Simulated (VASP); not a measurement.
## MoSe2: computed properties

Level of theory: PBEsol GGA, VASP's PBE PAW potentials (set 64) (plane waves; VASP).

```yaml
space_group: P-3m1 (164)
cell: a = b = 3.267 Å, c = 22.012 Å, α = β = 90.00°, γ = 120.00°
band gap (over mesh and band path): 1.18 eV
smallest direct gap (over mesh and band path): 1.55 eV
band_edge_character: indirect, Γ to K-Γ at 0.44
```

```
MoSe2
1.0
    3.26713     0.00000     0.00000
   -1.63356     2.82942     0.00000
    0.00000     0.00000    22.01224
Mo Se
2 4
Direct
  0.66667   0.33333   0.14725
  0.33333   0.66667   0.85275
  0.33333   0.66667   0.22290
  0.66667   0.33333   0.77710
  0.66667   0.33333   0.92854
  0.33333   0.66667   0.07146
```

The cell holds vacuum, so volume and density refer to the whole cell.  The cell holds a wide vacuum, so values per volume refer to the whole cell.

The cell is a sheet with vacuum, built from a database entry that may be metastable or hypothetical.
